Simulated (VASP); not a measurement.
Method: optB88-vdW, VASP's PBE PAW potentials (set 64) (plane waves; VASP).

Input for VASP

File POSCAR:
```
NbC
1.0
  0.0000000000   2.2350000000   2.2350000000
  2.2350000000   0.0000000000   2.2350000000
  2.2350000000   2.2350000000   0.0000000000
Nb C
1 1
Cartesian
  0.0000000000   0.0000000000   0.0000000000
  2.2350000000   2.2350000000   2.2350000000
```

### KPOINTS
```
Regular mesh
0
gamma
  13 13 13
```

### INCAR
```
# general
SYSTEM   = NbC
PREC     = Accurate
ENCUT    = 520
LREAL    = .FALSE.
LASPH    = .TRUE.   # aspherical one-centre terms

# electronic loop
EDIFF    = 1E-6   # SCF stop (eV)
NELM     = 100
ALGO     = Normal   # blocked Davidson
LMAXMIX  = 4   # l cut-off of mixed one-centre charges

# smearing
ISMEAR   = 1   # Methfessel-Paxton
SIGMA    = 0.1   # width (eV)

# functional
GGA      = BO
LUSE_VDW = .TRUE.
AGGAC    = 0.0
PARAM1   = 0.1833333333
PARAM2   = 0.22

# ions
IBRION   = 2
NSW      = 60
ISIF     = 3   # ions, shape and volume
EDIFFG   = -0.01

# output
LWAVE    = .FALSE.
LCHARG   = .FALSE.
```

POTCAR, in this order: Nb_sv C (PBE.64 set). Program: vasp_std.

What VASP printed:

### OUTCAR
```
 ion  position               nearest neighbor table
   1  0.000  0.000  0.000-   2 2.23   2 2.23   2 2.23   2 2.23   2 2.23   2 2.23
   2  0.500  0.500  0.500-   1 2.23   1 2.23   1 2.23   1 2.23   1 2.23   1 2.23
  LATTYP: Found a face centered cubic cell.
 ALAT       =     4.4700000000
 Subroutine PRICEL returns:
 Original cell was already a primitive cell.
 Subroutine GETGRP returns: Found 48 space group operations
The static configuration has the point symmetry O_h .
The dynamic configuration has the point symmetry O_h .
 Subroutine INISYM returns: Found 48 space group operations
 Subroutine IBZKPT returns following result:
 Found     84 irreducible k-points:

 Following reciprocal coordinates:
            Coordinates               Weight
  0.000000  0.000000  0.000000      1.000000
  0.076923  0.000000  0.000000      8.000000
  0.153846  0.000000  0.000000      8.000000
  0.230769  0.000000  0.000000      8.000000
  0.307692  0.000000  0.000000      8.000000
  0.384615  0.000000  0.000000      8.000000
  0.461538  0.000000  0.000000      8.000000
  0.076923  0.076923  0.000000      6.000000
  0.153846  0.076923  0.000000     24.000000
...
```

**OSZICAR**
```
       N       E                     dE             d eps       ncg     rms          rms(c)
DAV:   1     0.157754118340E+03    0.15775E+03   -0.92991E+03  2024   0.142E+03
DAV:   2    -0.102905284708E+02   -0.16804E+03   -0.16131E+03  2276   0.502E+02
DAV:   3    -0.199339200557E+02   -0.96434E+01   -0.91124E+01  2976   0.950E+01
DAV:   4    -0.204922131817E+02   -0.55829E+00   -0.55243E+00  2988   0.231E+01
DAV:   5    -0.205123834058E+02   -0.20170E-01   -0.20163E-01  3192   0.374E+00    0.134E+01
DAV:   6    -0.166562745942E+02    0.38561E+01   -0.21350E+01  3088   0.396E+01    0.403E+00
DAV:   7    -0.164949430525E+02    0.16133E+00   -0.95175E-01  2956   0.105E+01    0.237E+00
DAV:   8    -0.164977622894E+02   -0.28192E-02   -0.11391E-01  3136   0.415E+00    0.975E-01
DAV:   9    -0.164943345761E+02    0.34277E-02   -0.15516E-02  3072   0.147E+00    0.279E-01
DAV:  10    -0.164948452315E+02   -0.51066E-03   -0.10353E-03  2676   0.429E-01    0.752E-02
DAV:  11    -0.164948157705E+02    0.29461E-04   -0.16893E-04  2936   0.122E-01    0.203E-02
DAV:  12    -0.164948179821E+02   -0.22116E-05   -0.11048E-05  2908   0.376E-02    0.595E-03
DAV:  13    -0.164948175837E+02    0.39839E-06   -0.18602E-06  1860   0.228E-02
   1 F= -.16494818E+02 E0= -.16494970E+02  d E =-.164948E+02
       N       E                     dE             d eps       ncg     rms          rms(c)
DAV:   1    -0.166931894993E+02   -0.19837E+00   -0.72707E+00  2136   0.428E+01    0.354E+00
DAV:   2    -0.165166494370E+02    0.17654E+00   -0.74619E-01  2724   0.127E+01    0.140E+00
DAV:   3    -0.164786700844E+02    0.37979E-01   -0.98481E-02  3232   0.300E+00    0.394E-01
DAV:   4    -0.164787008129E+02   -0.30728E-04   -0.33373E-02  3440   0.176E+00    0.388E-01
DAV:   5    -0.164802519926E+02   -0.15512E-02   -0.11423E-03  2548   0.342E-01    0.258E-01
DAV:   6    -0.164825210680E+02   -0.22691E-02   -0.65011E-03  3432   0.560E-01    0.554E-02
DAV:   7    -0.164824903325E+02    0.30736E-04   -0.20219E-04  2652   0.127E-01    0.379E-02
DAV:   8    -0.164824957165E+02   -0.53840E-05   -0.30131E-05  3088   0.733E-02    0.740E-03
DAV:   9    -0.164824964853E+02   -0.76886E-06   -0.97649E-07  1564   0.110E-02
   2 F= -.16482496E+02 E0= -.16482619E+02  d E =0.123211E-01
       N       E                     dE             d eps       ncg     rms          rms(c)
DAV:   1    -0.165974754258E+02   -0.11498E+00   -0.33343E+00  2104   0.288E+01    0.256E+00
DAV:   2    -0.165116780773E+02    0.85797E-01   -0.28988E-01  2468   0.819E+00    0.899E-01
DAV:   3    -0.164957917407E+02    0.15886E-01   -0.57403E-02  3404   0.239E+00    0.288E-01
DAV:   4    -0.164969381672E+02   -0.11464E-02   -0.69468E-03  3512   0.762E-01    0.252E-01
DAV:   5    -0.164984587893E+02   -0.15206E-02   -0.20518E-03  3748   0.331E-01    0.879E-02
DAV:   6    -0.164987188465E+02   -0.26006E-03   -0.81522E-04  3452   0.245E-01    0.333E-02
DAV:   7    -0.164987075386E+02    0.11308E-04   -0.12565E-04  2848   0.108E-01    0.113E-02
DAV:   8    -0.164987060999E+02    0.14387E-05   -0.64781E-06  2548   0.282E-02    0.175E-03
DAV:   9    -0.164987061437E+02   -0.43797E-07   -0.47164E-07  1256   0.822E-03
   3 F= -.16498706E+02 E0= -.16498848E+02  d E =-.388856E-02
```

OUTCAR:
```
------------------------ aborting loop because EDIFF is reached ----------------------------------------
  FORCE on cell =-STRESS in cart. coord.  units (eV):
  Direction    XX          YY          ZZ          XY          YZ          ZX
  --------------------------------------------------------------------------------------
  Total       -0.0048453     -0.0048453     -0.0048453      0.0000000      0.0000000      0.0000000
  in kB       -0.3429570     -0.3429570     -0.3429570      0.0000000      0.0000000      0.0000000
  external PRESSURE =      -0.3429570 kB  Pullay stress =       0.0000000 kB
  volume of cell :       22.64
      direct lattice vectors                 reciprocal lattice vectors
     0.000000000  2.245186277  2.245186277    -0.222698671  0.222698671  0.222698671
     2.245186277 -0.000000000  2.245186277     0.222698671 -0.222698671  0.222698671
     2.245186277  2.245186277  0.000000000     0.222698671  0.222698671 -0.222698671
  FREE ENERGIE OF THE ION-ELECTRON SYSTEM (eV)
  ---------------------------------------------------
  free  energy   TOTEN  =       -16.4987061437 eV

  energy  without entropy=      -16.4991331978  energy(sigma->0) =      -16.49884850

 reached required accuracy - stopping structural energy minimisation
```
(Selected blocks of OUTCAR.)

**CONTCAR**
```
NbC
   1.00000000000000
     0.0000000000000000    2.2451862765765824    2.2451862765765824
     2.2451862765765824   -0.0000000000000000    2.2451862765765824
     2.2451862765765824    2.2451862765765824    0.0000000000000000
  Nb              C
     1     1
Direct
     0.0000000000000000    0.0000000000000000    0.0000000000000000
     0.5000000000000000    0.5000000000000000    0.5000000000000000
```

**OUTCAR**
```
 val. band max:       12.2111389243   @ k =  -0.2308   0.0769   0.0000

 cond. band min:      12.3077791882   @ k =  -0.3846   0.4615   0.1538


 Fermi energy:        12.2368088519

 k-point     1 :       0.0000    0.0000    0.0000
  band No.  band energies     occupation
      1     -43.5696      2.00000
      2     -19.2875      2.00000
      3     -19.2875      2.00000
      4     -19.2875      2.00000
      5      -0.9966      2.00000
      6      11.0103      2.00000
      7      11.0103      2.00000
      8      11.0103      2.00000
      9      12.0574      2.02934
     10      12.0574      2.02934
     11      12.0574      2.02934
     12      12.6355     -0.00000

 k-point     2 :       0.0769    0.0000    0.0000
  band No.  band energies     occupation
      1     -43.5640      2.00000
      2     -19.3352      2.00000
      3     -19.2920      2.00000
      4     -19.2920      2.00000
      5      -0.8514      2.00000
      6      10.3736      2.00000
      7      10.6926      2.00000
      8      10.6926      2.00000
      9      11.4637      2.00000
     10      11.4637      2.00000
     11      12.4152     -0.03011
     12      13.8348     -0.00000

 k-point     3 :       0.1538    0.0000    0.0000
  band No.  band energies     occupation
      1     -43.5484      2.00000
      2     -19.4656      2.00000
      3     -19.3044      2.00000
      4     -19.3044      2.00000
      5      -0.4356      2.00000
      6       9.2418      2.00000
      7       9.6696      2.00000
      8       9.6696      2.00000
      9      11.7389      2.00000
     10      11.7389      2.00000
     11      12.8645     -0.00000
     12      15.4197      0.00000

 k-point     4 :       0.2308    0.0000    0.0000
  band No.  band energies     occupation
      1     -43.5264      2.00000
      2     -19.6449      2.00000
      3     -19.3219      2.00000
      4     -19.3219      2.00000
      5       0.1976      2.00000
      6       8.0200      2.00000
...
```

The compound is NbC in the rock salt structure. This run relaxes it. Symmetry was kept, so distortions that lower it aren't found. The electron count is odd and the run is not spin-polarised, which forces a metal.
